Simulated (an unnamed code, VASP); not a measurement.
**Cross-check of KNaH2 (CuAu-ordered zincblende type (invented)) between VASP and the unnamed code**

Aim: how closely do two programs agree when they are given the same cell, functional and k mesh? The cell is generated by rule, not measured, and may not be a known phase. The cell is taken from a series of runs on this material, whose earlier steps may have relaxed, scaled, displaced or heated it; both programs get it as it stands.

Program: the unnamed code. Level of theory: plane waves, with VASP 6.6.1 beside it; PBEsol. Results are calculated unless marked as measured.

### Step 1. Set-up

Symmetry: P-4m2, No. 115, tetragonal system. Conventional cell: a = 4.430 Å, b = 4.430 Å, c = 3.874 Å, α = 90.00°, β = 90.00°, γ = 90.00°. Nearest to Na lie 4 H at 2.27 Å. Nearest to K lie 4 H at 2.64 Å. Nearest to H lie 2 Na at 2.27 Å and 2 K at 2.64 Å. Farther neighbours are not listed.

### Step 2. VASP: zone-centre phonons, PBEsol

Second derivatives magnify differences that forces hide, and they need a tight electronic threshold.

Lines of VASP's logs that name or quote its potential files are left out.

Contents of INCAR:

```
SYSTEM = KNaH2
PREC = Accurate
ENCUT = 500
EDIFF = 1E-08
NELM = 120
ISMEAR = 0
SIGMA = 0.01
LREAL = .FALSE.
ALGO = Normal
GGA = PS
NBANDS = 15
LORBIT = 11
LWAVE = .FALSE.
LCHARG = .FALSE.
ISIF = 2
IBRION = 8
LEPSILON = .TRUE.
LASPH = .TRUE.
GGA_COMPAT = .FALSE.
EFERMI = MIDGAP
KPAR = 2
```

Contents of POSCAR:

```
KNaH2
1.0
    4.4303778970      0.0000000000      0.0000000000
    0.0000000000      4.4303778970      0.0000000000
    0.0000000000      0.0000000000      3.8744284190
Na K H
1 1 2
Direct
    0.0000000000      0.0000000000      0.0000000000
    0.5000000000      0.5000000000      0.5000000000
    0.0000000000      0.5000000000      0.1311500934
    0.5000000000      0.0000000000      0.8688499066
```

Contents of KPOINTS:

```
Automatic mesh
0
Gamma
6 6 6
0 0 0
```

The projector-augmented-wave data sets are Na_pv, K_sv and H (PBE family, release 64).

Launch:

```bash
$ mpirun -np 2 vasp_std
```

Numbers of over 12 decimals in the logs are rounded to 6 here.

What it wrote:

```text
[banner, memory and clock lines left out]
running    2 mpi-ranks, on    1 nodes
 distrk:  each k-point on    1 cores,    2 groups
 distr:  one band on    1 cores,    1 groups

 POSCAR found type information on POSCAR NaK H
 POSCAR found :  3 types and       4 ions
|                                                                             |
|               ----> ADVICE to this user running VASP <----                  |
|                                                                             |
|     You enforced a specific xc type in the INCAR file but a different       |
|     [... a line on the potential file left out ...]
|     I HOPE YOU KNOW WHAT YOU ARE DOING!                                     |
|                                                                             |

 LDA part: xc-table for (Slater+PW92), standard interpolation
 POSCAR, INCAR and KPOINTS ok, starting setup
 FFT: planning ... GRIDC
 FFT: planning ... GRID_SOFT
 FFT: planning ... GRID
 WAVECAR not read
 entering main loop
       N       E                     dE             d eps       ncg     rms          rms(c)
DAV:   1     0.119066302991E+03    0.11907E+03   -0.86797E+03  1216   0.108E+03
DAV:   2    -0.249987090541E+01   -0.12157E+03   -0.11689E+03  1284   0.309E+02
DAV:   3    -0.104458260976E+02   -0.79460E+01   -0.79164E+01  2194   0.734E+01
DAV:   4    -0.107612203285E+02   -0.31539E+00   -0.31517E+00  1567   0.853E+00
DAV:   5    -0.107656051522E+02   -0.43848E-02   -0.43844E-02  1921   0.958E-01    0.546E+00
DAV:   6    -0.985334977145E+01    0.91226E+00   -0.84405E-01  1604   0.453E+00    0.347E+00
DAV:   7    -0.962614246434E+01    0.22721E+00   -0.88338E-01  1522   0.364E+00    0.170E+00
DAV:   8    -0.964356821585E+01   -0.17426E-01   -0.72905E-02  1624   0.188E+00    0.246E-01
DAV:   9    -0.964321085310E+01    0.35736E-03   -0.42805E-03  1757   0.454E-01    0.141E-01
DAV:  10    -0.964392324402E+01   -0.71239E-03   -0.11338E-03  1494   0.220E-01    0.187E-02
DAV:  11    -0.964398318826E+01   -0.59944E-04   -0.87333E-05  1644   0.606E-02    0.174E-02
DAV:  12    -0.964398901524E+01   -0.58270E-05   -0.26013E-05  1566   0.269E-02    0.162E-02
DAV:  13    -0.964398737372E+01    0.16415E-05   -0.70107E-06  1536   0.115E-02    0.113E-03
DAV:  14    -0.964398734983E+01    0.23890E-07   -0.43664E-07  1559   0.552E-03    0.386E-04
DAV:  15    -0.964398737283E+01   -0.23005E-07   -0.10473E-08  1364   0.910E-04    0.194E-04
DAV:  16    -0.964398739010E+01   -0.17261E-07   -0.13692E-09  1111   0.294E-04    0.142E-04
DAV:  17    -0.964398739953E+01   -0.94362E-08   -0.11416E-09   929   0.205E-04
   1 F= -.96439874E+01 E0= -.96439874E+01  d E =0.000000E+00
 Linear response reoptimize wavefunctions to high precision
DAV:   1    -0.964398739793E+01    0.16028E-08   -0.28286E-10  1083   0.107E-04
DAV:   2    -0.964398739798E+01   -0.49113E-10   -0.11532E-10   929   0.645E-05
 Linear response G [H, r] |phi>, progress :
  Direction:   1
       N       E                     dE             d eps       ncg     rms
RMM:   1    -0.531729429003E+02   -0.53173E+02    0.83656E+01  1820   0.140E+02
RMM:   2    -0.555132500817E+02   -0.23403E+01   -0.20175E+01  2265   0.277E+01
RMM:   3    -0.551319241210E+02    0.38133E+00   -0.21744E+00  2575   0.910E+00
RMM:   4    -0.551302732244E+02    0.16509E-02    0.86401E-01  2756   0.359E+00
RMM:   5    -0.553955475994E+02   -0.26527E+00   -0.84089E-01  2901   0.178E+00
RMM:   6    -0.552991257308E+02    0.96422E-01    0.54665E-01  2969   0.995E-01
RMM:   7    -0.554010040405E+02   -0.10188E+00   -0.33045E-01  3023   0.604E-01
RMM:   8    -0.553490684141E+02    0.51936E-01    0.24249E-01  3068   0.367E-01
RMM:   9    -0.553938863738E+02   -0.44818E-01   -0.15804E-01  3069   0.236E-01
RMM:  10    -0.553790119112E+02    0.14874E-01   -0.60724E-02  3048   0.153E-01
RMM:  11    -0.553797611397E+02   -0.74923E-03   -0.40949E-02  2975   0.104E-01
RMM:  12    -0.553685831938E+02    0.11178E-01    0.16437E-01  2909   0.699E-02
RMM:  13    -0.553775503412E+02   -0.89671E-02    0.66034E-03  2853   0.483E-02
RMM:  14    -0.553737519551E+02    0.37984E-02    0.78921E-02  2787   0.334E-02
RMM:  15    -0.553737851718E+02   -0.33217E-04    0.46731E-02  2759   0.237E-02
RMM:  16    -0.553734346370E+02    0.35053E-03    0.53179E-02  2704   0.169E-02
RMM:  17    -0.553758970270E+02   -0.24624E-02    0.33514E-02  2648   0.124E-02
RMM:  18    -0.553745121719E+02    0.13849E-02    0.52351E-02  2586   0.934E-03
RMM:  19    -0.553740566739E+02    0.45550E-03    0.48528E-02  2532   0.726E-03
RMM:  20    -0.553748880940E+02   -0.83142E-03    0.38418E-02  2456   0.576E-03
RMM:  21    -0.553751921947E+02   -0.30410E-03    0.50055E-02  2389   0.476E-03
RMM:  22    -0.553748191972E+02    0.37300E-03    0.45761E-02  2288   0.404E-03
RMM:  23    -0.553748148687E+02    0.43285E-05    0.43087E-02  2205   0.354E-03
[...]
RMM:   4    -0.162658044818E+00   -0.34474E-04   -0.11811E-04  3708   0.627E-02    0.222E-03
RMM:   5    -0.162665110721E+00   -0.70659E-05   -0.38935E-06  3907   0.126E-02    0.119E-03
RMM:   6    -0.162668788692E+00   -0.36780E-05   -0.82346E-07  4028   0.531E-03    0.187E-04
RMM:   7    -0.162668936838E+00   -0.14815E-06   -0.23560E-07  4366   0.209E-03    0.144E-04
RMM:   8    -0.162668478152E+00    0.45869E-06   -0.78032E-08  4338   0.113E-03    0.671E-05
[...]
RMM:   2    -0.308698898468E+00    0.14597E-02   -0.41028E-02  3536   0.904E-01    0.682E-02
RMM:   3    -0.309780621989E+00   -0.10817E-02   -0.37912E-03  3825   0.320E-01    0.392E-02
RMM:   4    -0.310096617075E+00   -0.31600E-03   -0.10888E-03  4133   0.110E-01    0.253E-02
RMM:   5    -0.310148149854E+00   -0.51533E-04   -0.24314E-04  4350   0.483E-02    0.162E-02
RMM:   6    -0.310124226675E+00    0.23923E-04   -0.58318E-05  4076   0.250E-02    0.142E-03
RMM:   7    -0.310133693291E+00   -0.94666E-05   -0.17931E-05  4423   0.117E-02    0.127E-03
RMM:   8    -0.310131586772E+00    0.21065E-05   -0.58565E-06  4396   0.632E-03    0.101E-03
RMM:   9    -0.310122921528E+00    0.86652E-05   -0.14006E-06  4152   0.350E-03    0.103E-03
RMM:  10    -0.310126100207E+00   -0.31787E-05    0.17981E-06  4186   0.192E-03    0.180E-04
RMM:  11    -0.310125297177E+00    0.80303E-06    0.69266E-08  4605   0.108E-03    0.146E-04
RMM:  12    -0.310124273684E+00    0.10235E-05    0.16588E-06  4457   0.622E-04    0.363E-05
RMM:  13    -0.310123822588E+00    0.45110E-06    0.17509E-08  4505   0.388E-04    0.570E-05
RMM:  14    -0.310124107216E+00   -0.28463E-06    0.16302E-06  4345   0.247E-04    0.149E-05
RMM:  15    -0.310124110655E+00   -0.34386E-08   -0.28932E-09  4319   0.163E-04    0.262E-05
 first order change of Fermi-energy  -0.71294E-05
 force on displaced ion       2 direction 3 :   0.000   0.000  -0.979
 Born effective charge ion    2 direction 3 :   0.000   0.000   1.041
 Linear response progress:
  Degree of freedom:   5/  7
       N       E                     dE             d eps       ncg     rms          rms(c)
RMM:   1    -0.159466177504E-01   -0.15947E-01   -0.61630E-03  4676   0.323E-01
RMM:   2    -0.156665154673E-01    0.28010E-03   -0.44351E-04  4553   0.848E-02    0.830E-02
RMM:   3    -0.159848663638E-01   -0.31835E-03   -0.13349E-04  4608   0.420E-02    0.469E-02
RMM:   4    -0.165999547129E-01   -0.61509E-03   -0.98428E-05  4528   0.395E-02    0.400E-03
RMM:   5    -0.166502630600E-01   -0.50308E-04   -0.11826E-05  4987   0.125E-02    0.187E-03
RMM:   6    -0.166445390029E-01    0.57241E-05   -0.16075E-06  5221   0.552E-03    0.139E-03
RMM:   7    -0.166445937787E-01   -0.54776E-07    0.46398E-07  4913   0.296E-03    0.315E-04
RMM:   8    -0.166446902230E-01   -0.96444E-07    0.26400E-07  5553   0.143E-03    0.254E-04
RMM:   9    -0.166438931007E-01    0.79712E-06   -0.16200E-07  5607   0.664E-04    0.579E-05
RMM:  10    -0.166438029219E-01    0.90179E-07    0.38005E-07  5898   0.348E-04    0.688E-05
RMM:  11    -0.166436667785E-01    0.13614E-06   -0.11477E-07  5672   0.199E-04    0.143E-05
RMM:  12    -0.166436180851E-01    0.48693E-07    0.13345E-07  5763   0.118E-04    0.920E-06
RMM:  13    -0.166436144385E-01    0.36466E-08   -0.46637E-08  5878   0.695E-05    0.180E-05
 first order change of Fermi-energy   0.13478E-04
 force on displaced ion       3 direction 1 :  -1.627   0.000   0.000
 Born effective charge ion    3 direction 1 :  -0.932   0.000  -0.000
 Linear response progress:
  Degree of freedom:   6/  7
       N       E                     dE             d eps       ncg     rms          rms(c)
RMM:   1    -0.159360426714E-01   -0.15936E-01   -0.41705E-03  4434   0.424E-01
RMM:   2    -0.159654866902E-01   -0.29444E-04   -0.29039E-04  4566   0.738E-02    0.762E-02
RMM:   3    -0.162673363748E-01   -0.30185E-03   -0.13118E-04  4445   0.415E-02    0.429E-02
RMM:   4    -0.169393142374E-01   -0.67198E-03   -0.16745E-04  4397   0.492E-02    0.437E-03
RMM:   5    -0.169696401597E-01   -0.30326E-04   -0.20792E-05  4733   0.118E-02    0.130E-03
RMM:   6    -0.169555330523E-01    0.14107E-04   -0.16355E-05  5065   0.404E-03    0.490E-04
RMM:   7    -0.169591997873E-01   -0.36667E-05   -0.69057E-06  5122   0.169E-03    0.253E-04
RMM:   8    -0.169569494888E-01    0.22503E-05   -0.23306E-06  5435   0.735E-04    0.666E-05
RMM:   9    -0.169572314755E-01   -0.28199E-06   -0.11248E-06  5749   0.345E-04    0.430E-05
RMM:  10    -0.169570960406E-01    0.13543E-06   -0.54854E-07  5730   0.171E-04    0.380E-05
RMM:  11    -0.169572912855E-01   -0.19524E-06   -0.37222E-07  5508   0.113E-04    0.217E-05
RMM:  12    -0.169571943212E-01    0.96964E-07   -0.20295E-07  5514   0.758E-05    0.509E-06
RMM:  13    -0.169571741609E-01    0.20160E-07   -0.17601E-07  5878   0.442E-05    0.197E-06
RMM:  14    -0.169571622624E-01    0.11899E-07   -0.18222E-07  5656   0.305E-05    0.875E-07
RMM:  15    -0.169571552730E-01    0.69894E-08   -0.77204E-08  5355   0.228E-05    0.761E-07
 first order change of Fermi-energy  -0.13730E-03
 force on displaced ion       3 direction 2 :   0.000  -2.089   0.000
 Born effective charge ion    3 direction 2 :   0.000  -0.968  -0.000
 Linear response progress:
  Degree of freedom:   7/  7
       N       E                     dE             d eps       ncg     rms          rms(c)
RMM:   1    -0.157929696450E-01   -0.15793E-01   -0.70234E-03  3550   0.317E-01
RMM:   2    -0.156712776770E-01    0.12169E-03   -0.36992E-04  3648   0.759E-02    0.869E-02
RMM:   3    -0.160016405978E-01   -0.33036E-03   -0.91016E-05  3563   0.364E-02    0.479E-02
RMM:   4    -0.166771734439E-01   -0.67553E-03   -0.97403E-05  3534   0.402E-02    0.486E-03
RMM:   5    -0.167291379424E-01   -0.51964E-04   -0.12503E-05  3847   0.123E-02    0.216E-03
RMM:   6    -0.167121111141E-01    0.17027E-04   -0.31025E-06  4236   0.491E-03    0.105E-03
RMM:   7    -0.167160418047E-01   -0.39307E-05   -0.74042E-07  3864   0.265E-03    0.291E-04
RMM:   8    -0.167124785103E-01    0.35633E-05   -0.22642E-07  4472   0.119E-03    0.176E-04
RMM:   9    -0.167116807146E-01    0.79780E-06   -0.52270E-08  4538   0.600E-04    0.341E-05
RMM:  10    -0.167114412061E-01    0.23951E-06   -0.31959E-08  4712   0.309E-04    0.498E-05
RMM:  11    -0.167114121437E-01    0.29062E-07    0.17383E-08  4668   0.173E-04    0.239E-05
RMM:  12    -0.167114364335E-01   -0.24290E-07   -0.19516E-08  4716   0.106E-04    0.543E-06
RMM:  13    -0.167114965369E-01   -0.60103E-07    0.16509E-08  4578   0.648E-05    0.183E-05
RMM:  14    -0.167114856946E-01    0.10842E-07   -0.62154E-09  4712   0.411E-05    0.117E-05
RMM:  15    -0.167114844011E-01    0.12935E-08    0.77757E-09  4655   0.273E-05    0.892E-06
 first order change of Fermi-energy  -0.41266E+00
 force on displaced ion       3 direction 3 :   0.000   0.000  -0.599
 Born effective charge ion    3 direction 3 :   0.000   0.000  -0.945
 Born effective charges drift removed
 Linear response finished
```

(Part 1 of 3 ends here.)

[Lines on the potential files, build, host, timing and source positions are cut from VASP's logs without a mark.]

[Logs are printed without paths, hosts, clocks, repeated set-up lines and the standing remarks that a program may print on its own settings, such as how far it seeks lower states.]

[Hosts, paths, dates, database ids (printed as entryN), source tags and the programs' standing remarks are cut or masked in the printed files.]

[VASP runs that did not converge can be left out without a line of their own.]
